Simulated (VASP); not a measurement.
The input files of a VASP run:

POSCAR:
```
CdSe
1
    0.0000000000     3.0956650803     3.0956650803
    3.0956650803    -0.0000000000     3.0956650803
    3.0956650803     3.0956650803     0.0000000000
Cd Se
1 1
Direct
  1.0000000000   1.0000000000   1.0000000000
  0.2257725729   0.2257725729   0.2742274271
```

INCAR:
```
! general
SYSTEM  = CdSe
PREC    = Accurate
ENCUT   = 480
LREAL   = .False.
LASPH   = .True.

! electronic loop
EDIFF   = 1E-7
NELM    = 100
ALGO    = Normal
LMAXMIX = 4

! smearing
ISMEAR  = 0
SIGMA   = 0.05

! functional
GGA     = PE

! ions
ISIF    = 2

! output
LWAVE   = .False.
LCHARG  = .False.
```

**KPOINTS**
```
Automatic mesh
0
Gamma
8 8 8
0 0 0
```

POTCAR, in this order: Cd Se (PBE.64 set). Program: vasp_std.

**Question.** Translate this PBE calculation to Quantum ESPRESSO's pw.x.

**Answer.** One equivalent input (not run):
```
&CONTROL
  calculation = 'scf'
  pseudo_dir = './pseudo'
  outdir = './out'
  tprnfor = .true.
  tstress = .true.
/
&SYSTEM
  ibrav = 0
  nat = 2
  ntyp = 2
  ecutwfc = 102
  occupations = 'smearing'
  smearing = 'gaussian'
  degauss = 0.003675
  input_dft = 'pbe'
/
&ELECTRONS
  conv_thr = 7.3e-09
  electron_maxstep = 100
/
ATOMIC_SPECIES
  Cd 112.414 Cd.upf
  Se 78.971 Se.upf
CELL_PARAMETERS angstrom
     0.0000000    3.0956651    3.0956651
     3.0956651   -0.0000000    3.0956651
     3.0956651    3.0956651    0.0000000
ATOMIC_POSITIONS crystal
  Cd   1.0000000  1.0000000  1.0000000
  Se   0.2257726  0.2257726  0.2742274
K_POINTS automatic
  8 8 8 0 0 0
```
What does not carry over: the potentials are each code's own (VASP's PAW set, PseudoDojo norm-conserving files in pw.x), so ENCUT and ecutwfc are chosen apart and not converted; conv_thr bounds pw.x's estimated SCF error, while EDIFF bounds the energy change between steps.

The compound is CdSe in the zinc blende structure, whereas wurtzite is the usual form. This cell was strained or had an atom moved on purpose.
